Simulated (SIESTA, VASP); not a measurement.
An input for SIESTA (GGA PBEsol, numerical atomic orbitals DZP, PseudoDojo PBEsol standard norm-conserving potentials (rewritten from UPF to PSML)):

```
# files in the folder: Ba.psml O.psml (PseudoDojo PBEsol standard)
SystemName  BaO2
SystemLabel bao2

NumberOfAtoms                3
NumberOfSpecies              2
%block ChemicalSpeciesLabel
  1 56 Ba
  2 8 O
%endblock ChemicalSpeciesLabel
LatticeConstant              4.292840 Ang
%block LatticeVectors
    -0.437251796    0.437251796    0.785889062
     0.437251796   -0.437251796    0.785889062
     0.437251796    0.437251796   -0.785889062
%endblock LatticeVectors
AtomicCoordinatesFormat      Fractional
%block AtomicCoordinatesAndAtomicSpecies
     0.000000000    0.000000000    0.000000000  1
     0.391660000    0.391660000    0.000000000  2
     0.608340000    0.608340000    0.000000000  2
%endblock AtomicCoordinatesAndAtomicSpecies

XC.functional                GGA
XC.authors                   PBEsol
PAO.BasisSize                DZP
PAO.EnergyShift              0.01 Ry
MeshCutoff                   400 Ry
%block kgrid.MonkhorstPack
   12   0   0  0.0
    0  12   0  0.0
    0   0  12  0.0
%endblock kgrid.MonkhorstPack
OccupationFunction           FD
ElectronicTemperature        20.0 meV

MaxSCFIterations             150
SCF.Mixer.Method             Pulay
SCF.Mixer.Weight             0.25
SCF.Mixer.History            8
SCF.DM.Tolerance             1.0E-05
Diag.ParallelOverK           true
WriteForces                  true
```

Q: Translate it to VASP.

A: One set of files that does it:

**KPOINTS**
```
Automatic mesh
0
Gamma
12 12 12
0 0 0
```

### INCAR
```
! general
SYSTEM  = BaO2
PREC    = Accurate
ENCUT   = 400
LREAL   = F
LASPH   = T

! electronic loop
EDIFF   = 1E-6
NELM    = 100
ALGO    = Normal
LMAXMIX = 4

! smearing
ISMEAR  = -1
SIGMA   = 0.02

! functional
GGA     = PS

! ions
ISIF    = 2

! output
LWAVE   = F
LCHARG  = F
```

### POSCAR
```
BaO2
1
   -1.8770520000     1.8770520000     3.3736960000
    1.8770520000    -1.8770520000     3.3736960000
    1.8770520000     1.8770520000    -3.3736960000
Ba O
1 2
Direct
  0.0000000000   0.0000000000   0.0000000000
  0.3916600000   0.3916600000   0.0000000000
  0.6083400000   0.6083400000   0.0000000000
```

POTCAR, in this order: Ba_sv O (PBE.64 set). Program: vasp_std.

Both are inputs of real runs that ended normally. What can't carry over is the choice of potentials or basis and its cut-off, and each code's defaults.

The structure comes from a computed database's BaO2 entry; how it stands against other phases isn't given here. The cell was not relaxed at this level, and its volume differs by -5.9 % from the start's.
